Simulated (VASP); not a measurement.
VASP runs on Sn (beta) share one base input (PBE GGA, plane waves, VASP's PBE PAW potentials (set 64)) and change the settings named in each case.

File KPOINTS:
```
Automatic mesh
0
G
 12 12 12
```

INCAR:
```
ALGO=Normal
EDIFF=1E-6
ENCUT=400
GGA=PE
ISIF=2
ISMEAR=1
LASPH=.TRUE.
LCHARG=.FALSE.
LMAXMIX=4
LREAL=.FALSE.
LWAVE=.FALSE.
NELM=100
PREC=Accurate
SIGMA=0.1
SYSTEM=Sn
```

**POSCAR**
```
Sn
1
   -2.9733000000     2.9733000000     1.6218000000
    2.9733000000    -2.9733000000     1.6218000000
    2.9733000000     2.9733000000    -1.6218000000
Sn
2
Direct
  0.2500000000   0.7500000000   0.5000000000
  0.0000000000   0.0000000000   0.0000000000
```

POTCAR, in this order: Sn_d (PBE.64 set). Program: vasp_std.

| change | E (eV/atom) | P (GPa) | −TS (eV) | electronic steps |
|---|---|---|---|---|
| base run | -3.8056 | -0.55 | -0.0003 | 11 |
| NBANDS = 15 | -3.8047 | -0.56 | -0.0006 | 11 |
| NBANDS = 16 | -3.8056 | -0.56 | -0.0003 | 11 |
| NBANDS = 22 | -3.8056 | -0.54 | -0.0003 | 10 |
| NBANDS = 36 | -3.8056 | -0.56 | -0.0003 | 11 |

The compound is Sn in the beta structure. The cell was not relaxed at this level.
